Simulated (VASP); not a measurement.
# Sn2Ru (P6/mmm) in VASP: a series of runs, part 2 of 2

VASP 6.6.1. Earlier steps stand in the parts before.

**5. Relaxation of cell and atoms, r2SCAN**

POSCAR

```
Sn2Ru
1.0
    3.9197060305      0.0000000000      0.0000000000
   -1.9598530152      3.3945649978      0.0000000000
    0.0000000000      0.0000000000      4.2322407306
Sn Ru
2 1
Direct
    0.3333333333      0.6666666667      0.5000000000
    0.6666666667      0.3333333333      0.5000000000
    0.0000000000      0.0000000000      0.0000000000
```

INCAR.step1

```
PREC = Accurate
ENCUT = 550
ISMEAR = 0
SIGMA = 0.1
LREAL = False
LASPH = True
NELM = 120
GGA = PE
ALGO = Normal
EDIFF = 1E-5
LWAVE = True
LCHARG = False
GGA_COMPAT = False
IBRION = 2
ISIF = 3
EDIFFG = -0.005
NELMIN = 4
NSW = 100
```

INCAR.step2

```
PREC = Accurate
ENCUT = 550
EDIFF = 1E-7
ISMEAR = 0
SIGMA = 0.1
LREAL = False
LASPH = True
NELM = 120
ALGO = Normal
ISIF = 3
LWAVE = False
LCHARG = False
METAGGA = R2SCAN
LMIXTAU = True
IBRION = 2
NSW = 90
EDIFFG = -0.04
ISTART = 1
GGA_COMPAT = False
NELMIN = 4
```

KPOINTS

```
Automatic mesh
0
Gamma
  6 6 4
```

Started as:

```
$ cat potpaw_PBE.64/Sn_d/POTCAR potpaw_PBE.64/Ru_pv/POTCAR > POTCAR
$ cp INCAR.step1 INCAR
$ mpirun -np 1 vasp_std > vasp.out
$ cp INCAR.step2 INCAR
$ mpirun -np 1 vasp_std > vasp.out
```

Wall time 34 min (1 thread of Intel Xeon 6975P-C (Granite Rapids), shared host); peak memory 0.21 GiB.

Results (log left out):

| Property | Result |
| --- | --- |
| Free energy | -72.6620 eV |
| Relaxed volume | 20.79 Å³/atom |
| Relaxed cell | a = 5.139 Å, b = 5.139 Å, c = 2.727 Å, α = 90.00°, β = 90.00°, γ = 120.00° |
| Space group after relaxing (to 0.1 Å) | P6/mmm (No. 191) |
| Pressure after relaxing | 0.1 GPa |
| Band gap on the k mesh | zero (bands 21 and 22 overlap by 1.41 eV) |

Stress tensor (GPa, compression positive):
```
-0.01  0.00  0.00
 0.00 -0.01  0.00
 0.00  0.00  0.27
```

Final structure:
```
Sn Ru
1.0
     5.13894    0.00000    0.00000
    -2.56947    4.45045    0.00000
     0.00000    0.00000    2.72712
Sn Ru
2 1
Direct
  0.33333 0.66667 0.50000
  0.66667 0.33333 0.50000
  0.00000 0.00000 0.00000
```

Levels at points of the mesh, in eV from the Fermi level:
```tsv
k point	band 17	band 18	band 19	band 20	band 21	band 22	band 23	band 24	band 25
(0.00, 0.00, 0.00)	-4.94	-3.85	-1.09	-1.09	0.24	0.24	0.74	0.74	1.77
(0.50, 0.00, 0.00)	-4.72	-3.22	-2.21	-0.49	0.18	0.23	2.46	4.41	5.43
(0.00, 0.00, 0.50)	-3.20	-1.70	-1.30	-1.30	-0.09	0.05	0.05	1.13	5.45
(0.50, 0.00, 0.50)	-4.23	-3.88	-1.21	-1.03	-0.91	0.52	1.10	1.27	3.55
```

Caveat: the k points lie up to 0.58 Å⁻¹ apart in the final cell, too coarse for converged energies and pressures of a metal; a cell axis changed by over 15 % at a fixed basis, so the end point is rough; the PAW data sets were made with another functional, which shifts forces and pressure a little; spin-orbit coupling is left out, which moves the levels of the heavy elements.

**6. Relaxation of cell and atoms, r2SCAN**

This run uses another cell than the first one, of 20.86 Å³/atom.

POSCAR

```
Sn2Ru
1.0
    5.1467510909      0.0000000000      0.0000000000
   -2.5733755455      4.4572171917      0.0000000000
    0.0000000000      0.0000000000      2.7277328582
Sn Ru
2 1
Direct
    0.3333333333      0.6666666667      0.5000000000
    0.6666666667      0.3333333333      0.5000000000
    0.0000000000      0.0000000000      0.0000000000
```

INCAR.step1

```
ALGO = Normal
EDIFF = 1E-5
EDIFFG = -0.005
ENCUT = 550
GGA = PE
GGA_COMPAT = False
IBRION = 2
ISIF = 3
ISMEAR = 0
LASPH = True
LCHARG = False
LREAL = False
LWAVE = True
NELM = 120
NELMIN = 4
NSW = 100
PREC = Accurate
SIGMA = 0.1
```

INCAR.step2

```
ALGO = Normal
EDIFF = 1E-7
EDIFFG = -0.04
ENCUT = 550
GGA_COMPAT = False
IBRION = 2
ISIF = 3
ISMEAR = 0
ISTART = 1
LASPH = True
LCHARG = False
LMIXTAU = True
LREAL = False
LWAVE = False
METAGGA = R2SCAN
NELM = 120
NELMIN = 4
NSW = 90
PREC = Accurate
SIGMA = 0.1
```

KPOINTS

```
k-points
0
Gamma
  6 6 6
```

Potentials or basis: VASP PAW PBE potentials, release 64 (Sn_d, Ru_pv).

Started as:

```
$ cat potpaw_PBE.64/Sn_d/POTCAR potpaw_PBE.64/Ru_pv/POTCAR > POTCAR
$ cp INCAR.step1 INCAR
$ mpirun -np 1 vasp_std > vasp.out
$ cp INCAR.step2 INCAR
$ mpirun -np 1 vasp_std > vasp.out
```

OUTCAR:

```text
EDIFF = 1E-7
   EDIFFG = -0.04
   ENCUT = 550
   IBRION = 2
   ISIF = 3
   ISMEAR = 0
   ISTART = 1
   LASPH = True
   LREAL = False
   METAGGA = R2SCAN
   NELM = 120
   NELMIN = 4
   NSW = 90
   PREC = Accurate

 ion  position               nearest neighbor table
   1  0.333  0.667  0.500-   2 2.97   2 2.97   2 2.97   3 3.27   3 3.27   3 3.27   3 3.27   3 3.27
                             3 3.27
   2  0.667  0.333  0.500-   1 2.97   1 2.97   1 2.97   3 3.27   3 3.27   3 3.27   3 3.27   3 3.27
                             3 3.27
   3  0.000  0.000  0.000-   1 3.27   2 3.27   1 3.27   2 3.27   2 3.27   2 3.27   1 3.27   1 3.27
                             2 3.27   2 3.27   1 3.27   1 3.27

  LATTYP: Found a hexagonal cell.
 ALAT       =     5.1467510909
 C/A-ratio  =     0.5299912139

  Lattice vectors:

 A1 = (   5.1467510909,   0.0000000000,   0.0000000000)
 A2 = (  -2.5733755455,   4.4572171917,   0.0000000000)
 A3 = (   0.0000000000,   0.0000000000,   2.7277328582)

Analysis of symmetry for initial positions (statically):
=====================================================================
 Subroutine PRICEL returns:
 Original cell was already a primitive cell.
[... 175 lines left out ...]

------------------------ aborting loop because EDIFF is reached ----------------------------------------

  FORCE on cell =-STRESS in cart. coord.  units (eV):
  Direction    XX          YY          ZZ          XY          YZ          ZX
  --------------------------------------------------------------------------------------
  -------------------------------------------------------------------------------------
  Total       -1.4343934     -1.4343934      2.9145561      0.0000000      0.0000000      0.0000000
  in kB      -36.7265428    -36.7265428     74.6249769      0.0000000      0.0000000      0.0000000
  external PRESSURE =       0.3906304 kB  Pullay stress =       0.0000000 kB
[... 283 lines left out ...]
--------------------------------------- Ionic step        9  -------------------------------------------

 number of electron      41.9999991 magnetization

 Free energy of the ion-electron system (eV)
  ---------------------------------------------------
  ext. energy  EPLUGINS =         0.00000000
  ---------------------------------------------------
  free energy    TOTEN  =       -72.54373403 eV

  energy without entropy =      -72.52829071  energy(sigma->0) =      -72.53601237

 E-fermi :  10.4829     XC(G=0): -12.8135

 val. band max:       10.4370750111   @ k =   0.3333  -0.0000   0.3333
 cond. band min:      10.4960444506   @ k =   0.1667   0.0000   0.5000
 fundamental gap:      0.0589694395
 Fermi energy:        10.4828559362

 k-point     1 :       0.0000    0.0000    0.0000
  band No.  band energies     occupation
      1     -32.8220      2.00000
      2     -32.8220      2.00000
      3     -32.6849      2.00000
      4     -12.5213      2.00000
      5     -12.2543      2.00000
      6     -12.2272      2.00000
[... 661 lines left out ...]
     24      12.2947      0.00000
     25      14.2625      0.00000

 [... further k-points ...]
[... 5 lines left out ...]
  --------------------------------------------------------------------------------------
  -------------------------------------------------------------------------------------
  Total       -0.0032374     -0.0032374      0.0500277      0.0000000     -0.0000000      0.0000000
  in kB       -0.0853048     -0.0853048      1.3182262      0.0000000     -0.0000000      0.0000000
  external PRESSURE =       0.3825389 kB  Pullay stress =       0.0000000 kB
[... 18 lines left out ...]
  FREE ENERGIE OF THE ION-ELECTRON SYSTEM (eV)
  ---------------------------------------------------
  free  energy   TOTEN  =       -72.5437340278 eV

  energy  without entropy=      -72.5282907055  energy(sigma->0) =      -72.53601237

 reached required accuracy - stopping structural energy minimisation
```

OSZICAR.step1:

```text
N       E                     dE             d eps       ncg     rms          rms(c)
DAV:   1     0.444907174508E+03    0.44491E+03   -0.23480E+04  1416   0.273E+03
DAV:   2     0.268573102397E+02   -0.41805E+03   -0.41418E+03  1424   0.616E+02
DAV:   3    -0.134275522965E+02   -0.40285E+02   -0.39505E+02  1592   0.178E+02
DAV:   4    -0.149492624575E+02   -0.15217E+01   -0.15113E+01  1579   0.366E+01
[... 99 lines left out ...]
       N       E                     dE             d eps       ncg     rms          rms(c)
DAV:   1    -0.148823642068E+02   -0.64773E-05   -0.19787E-04  1505   0.131E-01    0.173E-02
DAV:   2    -0.148823614128E+02    0.27940E-05   -0.74060E-05   973   0.525E-02    0.151E-02
DAV:   3    -0.148823572533E+02    0.41595E-05   -0.31206E-05   892   0.270E-02    0.562E-03
DAV:   4    -0.148823564683E+02    0.78498E-06   -0.28792E-06   716   0.170E-02
  13 F= -.14882356E+02 E0= -.14875408E+02  d E =-.471768E-05
```

Wall time 14 min (1 thread of Intel Xeon 6975P-C (Granite Rapids), shared host); peak memory 0.24 GiB.

What came out:

```
Free energy                           : -72.5437 eV
Relaxed volume                        : 20.27 Å³/atom
Relaxed cell                          : a = 4.878 Å, b = 4.878 Å, c = 2.950 Å, α = 90.00°, β = 90.00°, γ = 120.00°
Space group after relaxing (to 0.1 Å) : P6/mmm (No. 191)
Energy gained by relaxing             : 52.3 meV/atom
Ionic steps                           : 9
Pressure after relaxing               : 0.0 GPa
Band gap on the k mesh                : zero (bands 21 and 22 overlap by 1.76 eV)
```

Step by step:
```csv
step,energy change (eV),largest force (eV/Å),pressure (GPa),volume (Å³)
1,0.0000,0.0000,0.04,62.57
2,-0.1019,0.0000,-1.62,62.52
3,-0.1349,0.0000,-2.18,62.41
4,-0.1156,0.0000,-1.77,62.05
5,-0.1451,0.0000,-2.24,62.33
6,-0.1466,0.0000,-2.22,62.29
7,-0.1394,0.0000,2.60,59.26
8,-0.1558,0.0000,-0.24,60.96
9,-0.1570,0.0000,0.04,60.80
```

Final structure:
```cif
data_structure
_symmetry_space_group_name_H-M 'P 1'
_symmetry_Int_Tables_number 1
_cell_length_a 4.8784
_cell_length_b 4.8784
_cell_length_c 2.9502
_cell_angle_alpha 90.000
_cell_angle_beta 90.000
_cell_angle_gamma 120.000
_cell_volume 60.80
loop_
_atom_site_label
_atom_site_type_symbol
_atom_site_fract_x
_atom_site_fract_y
_atom_site_fract_z
_atom_site_occupancy
Sn1 Sn 0.33333 0.66667 0.50000 1
Sn2 Sn 0.66667 0.33333 0.50000 1
Ru1 Ru 0.00000 0.00000 0.00000 1
```

Levels at points of the mesh, in eV from the Fermi level:
```tsv
k point	band 18	band 19	band 20	band 21	band 22	band 23	band 24	band 25
(0.00, 0.00, 0.00)	-2.92	-0.44	-0.44	-0.09	-0.09	1.30	1.30	3.05
(0.50, 0.00, 0.00)	-2.27	-1.88	-0.27	-0.09	0.24	4.19	5.84	6.57
(0.00, 0.00, 0.50)	-1.42	-1.42	-0.65	-0.59	-0.59	-0.10	1.39	5.48
(0.50, 0.00, 0.50)	-4.07	-1.01	-0.88	-0.54	0.78	1.20	1.39	3.38
```

Caveat: the k points lie up to 0.35 Å⁻¹ apart in the final cell, too coarse for converged energies and pressures of a metal; the PAW data sets were made with another functional, which shifts forces and pressure a little; spin-orbit coupling is left out, which moves the levels of the heavy elements.

**7. Summary**

```tsv
task	cell	k mesh	gap on the mesh (eV)	pressure (GPa)	relaxed volume (Å³/atom)
single point	a = 3.920, b = 3.920, c = 4.232 Å, angles 90.0, 90.0, 120.0°, 3 atoms	6 × 6 × 4	none	52.5	-
single point	a = 5.147, b = 5.147, c = 2.728 Å, angles 90.0, 90.0, 120.0°, 3 atoms	6 × 6 × 4	none	0.1	-
single point	a = 4.874, b = 4.874, c = 2.950 Å, angles 90.0, 90.0, 120.0°, 3 atoms	6 × 6 × 6	none	0.2	-
relaxation of cell and atoms	relaxed from a = 3.920, b = 3.920, c = 4.232 Å, angles 90.0, 90.0, 120.0°, 3 atoms	6 × 6 × 4	none	0.1	20.79
relaxation of cell and atoms	relaxed from a = 5.147, b = 5.147, c = 2.728 Å, angles 90.0, 90.0, 120.0°, 3 atoms	6 × 6 × 6	none	0.0	20.27
```

Alike in all rows: level r2SCAN; potentials or basis VASP PAW PBE potentials, release 64 (Sn_d, Ru_pv); no spin polarisation; cutoff (eV) 550; smearing gaussian 0.1 eV.

Caveats: some runs use coarse meshes; the PAW data sets were made with another functional, which shifts forces and pressure a little; spin-orbit coupling is left out, which moves the levels of the heavy elements; a cell axis changed by over 15 % at a fixed basis, so the end point is rough (at least some runs).

Total energies depend on the potentials used, so only differences within one code and one set of settings carry meaning.

The gap in the log of VASP goes by the Fermi energy; the results here count the filled bands.